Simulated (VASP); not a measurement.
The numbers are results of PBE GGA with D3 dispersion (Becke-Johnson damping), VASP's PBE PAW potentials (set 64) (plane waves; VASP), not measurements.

VASP input:

INCAR:
```
! general
SYSTEM =HfS2 monolayer
PREC   =Accurate
ENCUT  =400
LREAL  =.False.
LASPH  =.True.   ! aspherical one-centre terms

! electronic loop
EDIFF  =1E-6
NELM   =100
ALGO   =Normal   ! blocked Davidson
LMAXMIX=6   ! l cut-off of mixed one-centre charges

! smearing
ISMEAR =0   ! Gaussian
SIGMA  =0.05   ! width (eV)

! functional
GGA    =PE   ! PBE
IVDW   =12

! ions
IBRION =2   ! conjugate gradients
NSW    =30
ISIF   =2
EDIFFG =-0.02   ! ionic stop

! output
LWAVE  =.False.
LCHARG =.False.
```

**POSCAR**
```
HfS2 monolayer
1
    3.6884142433     0.0000000000     0.0000000000
   -1.8442071217     3.1942602306     0.0000000000
    0.0000000000     0.0000000000    19.0708521307
S Hf
2 1
Direct
  0.6666670000   0.3333330000   0.4238775655
  0.3333330000   0.6666670000   0.5761224345
  1.0000000000   1.0000000000   0.5000000000
```

### KPOINTS
```
K-points
0
G
 12 12 1
0 0 0
```

POTCAR, in this order: S Hf_pv (PBE.64 set). Program: vasp_std.

Output of the run:

### OSZICAR
```
       N       E                     dE             d eps       ncg     rms          rms(c)
DAV:   1     0.951830334874E+02    0.95183E+02   -0.89025E+03   722   0.903E+02
DAV:   2    -0.136989062985E+02   -0.10888E+03   -0.10603E+03   725   0.185E+02
DAV:   3    -0.247153565982E+02   -0.11016E+02   -0.10981E+02   815   0.587E+01
DAV:   4    -0.248850608177E+02   -0.16970E+00   -0.16941E+00   783   0.889E+00
DAV:   5    -0.248900649688E+02   -0.50042E-02   -0.50027E-02   816   0.139E+00    0.457E+01
DAV:   6    -0.230123951930E+02    0.18777E+01   -0.64073E+00   696   0.123E+01    0.352E+01
DAV:   7    -0.230435518915E+02   -0.31157E-01   -0.25277E+00   752   0.982E+00    0.766E+00
DAV:   8    -0.229055545007E+02    0.13800E+00   -0.63871E-01   668   0.485E+00    0.239E+00
DAV:   9    -0.229048758853E+02    0.67862E-03   -0.56186E-02   882   0.152E+00    0.114E+00
DAV:  10    -0.229043681451E+02    0.50774E-03   -0.63037E-03   799   0.416E-01    0.260E-01
DAV:  11    -0.229041294120E+02    0.23873E-03   -0.12275E-03   824   0.184E-01    0.289E-01
DAV:  12    -0.229041012774E+02    0.28135E-04   -0.11585E-04   806   0.607E-02    0.191E-01
DAV:  13    -0.229041702191E+02   -0.68942E-04   -0.73888E-05   766   0.467E-02    0.225E-02
DAV:  14    -0.229043287042E+02   -0.15849E-03   -0.72359E-05   738   0.362E-02    0.393E-02
DAV:  15    -0.229044072107E+02   -0.78506E-04   -0.90116E-06   738   0.139E-02    0.370E-02
DAV:  16    -0.229044396232E+02   -0.32412E-04   -0.38580E-06   694   0.679E-03    0.217E-02
DAV:  17    -0.229044639782E+02   -0.24355E-04   -0.52400E-06   680   0.926E-03    0.106E-02
DAV:  18    -0.229044784865E+02   -0.14508E-04   -0.46702E-07   600   0.328E-03    0.571E-03
DAV:  19    -0.229044957001E+02   -0.17214E-04   -0.76995E-07   530   0.287E-03    0.483E-03
DAV:  20    -0.229045034917E+02   -0.77916E-05   -0.30240E-07   600   0.184E-03    0.118E-03
DAV:  21    -0.229045072986E+02   -0.38069E-05   -0.13907E-07   572   0.122E-03    0.157E-03
DAV:  22    -0.229045088795E+02   -0.15809E-05   -0.60486E-08   572   0.736E-04    0.753E-04
DAV:  23    -0.229045091133E+02   -0.23387E-06   -0.59956E-09   474   0.327E-04
   1 F= -.23562735E+02 E0= -.23562735E+02  d E =-.235627E+02
       N       E                     dE             d eps       ncg     rms          rms(c)
DAV:   1    -0.229092892755E+02   -0.47804E-02   -0.74542E-01   570   0.431E+00    0.101E+00
DAV:   2    -0.229122378117E+02   -0.29485E-02   -0.36231E-02   668   0.114E+00    0.591E-01
DAV:   3    -0.229121167625E+02    0.12105E-03   -0.77994E-04   825   0.191E-01    0.288E-01
DAV:   4    -0.229120900041E+02    0.26758E-04   -0.26878E-04   773   0.872E-02    0.898E-02
DAV:   5    -0.229120967168E+02   -0.67127E-05   -0.24076E-05   724   0.298E-02    0.252E-02
DAV:   6    -0.229120956767E+02    0.10401E-05   -0.37491E-06   717   0.110E-02    0.146E-02
DAV:   7    -0.229120966651E+02   -0.98839E-06   -0.33642E-06   736   0.958E-03
   2 F= -.23572872E+02 E0= -.23572872E+02  d E =-.101371E-01
       N       E                     dE             d eps       ncg     rms          rms(c)
DAV:   1    -0.229105375090E+02    0.15582E-02   -0.55993E-01   570   0.374E+00    0.882E-01
DAV:   2    -0.229127438065E+02   -0.22063E-02   -0.27045E-02   661   0.988E-01    0.514E-01
DAV:   3    -0.229126479284E+02    0.95878E-04   -0.59470E-04   818   0.167E-01    0.247E-01
DAV:   4    -0.229126301637E+02    0.17765E-04   -0.19543E-04   773   0.745E-02    0.752E-02
DAV:   5    -0.229126358071E+02   -0.56434E-05   -0.16314E-05   738   0.248E-02    0.213E-02
DAV:   6    -0.229126356292E+02    0.17785E-06   -0.24204E-06   572   0.906E-03
   3 F= -.23575602E+02 E0= -.23575602E+02  d E =-.128670E-01
```

File OUTCAR:
```
------------------------ aborting loop because EDIFF is reached ----------------------------------------
 Edisp (eV)   -0.66297
  FORCE on cell =-STRESS in cart. coord.  units (eV):
  Direction    XX          YY          ZZ          XY          YZ          ZX
  --------------------------------------------------------------------------------------
  Total      -1.44399    -1.44399    -0.02088     0.00000    -0.00000     0.00000
  in kB     -10.29659   -10.29659    -0.14890     0.00000    -0.00000     0.00000
  external pressure =       -6.91 kB  Pullay stress =        0.00 kB
  volume of cell :      224.69
      direct lattice vectors                 reciprocal lattice vectors
     3.688414243  0.000000000  0.000000000     0.271119222  0.156530766  0.000000000
    -1.844207122  3.194260231  0.000000000     0.000000000  0.313061532  0.000000000
     0.000000000  0.000000000 19.070852131     0.000000000  0.000000000  0.052436042
 POSITION                                       TOTAL-FORCE (eV/Angst)
 -----------------------------------------------------------------------------------
      1.84421      1.06475      8.11779        -0.000000      0.000000     -0.004480
     -0.00000      2.12951     10.95306         0.000000     -0.000000      0.004480
      0.00000      0.00000      9.53543         0.000000      0.000000      0.000000
 -----------------------------------------------------------------------------------
    total drift:                               -0.000000     -0.000000      0.000000
  FREE ENERGIE OF THE ION-ELECTRON SYSTEM (eV)
  ---------------------------------------------------
  free  energy   TOTEN  =       -23.5756015627 eV

  energy  without entropy=      -23.5756015627  energy(sigma->0) =      -23.57560156

 reached required accuracy - stopping structural energy minimisation
```
(Selected blocks of OUTCAR.)

**CONTCAR**
```
HfS2 monolayer
   1.00000000000000
     3.6884142433000000    0.0000000000000000    0.0000000000000000
    -1.8442071217000000    3.1942602305999999    0.0000000000000000
     0.0000000000000000    0.0000000000000000   19.0708521307000005
  S               Hf
     2     1
Direct
     0.6666669999999968    0.3333330000000032    0.4256649823310172
     0.3333330000000032    0.6666669999999968    0.5743350176689828
     0.0000000000000000    0.0000000000000000    0.5000000000000000
```

The cell holds a wide vacuum, so values per volume refer to the whole cell.

The cell is a sheet with vacuum, built from a generated structure.
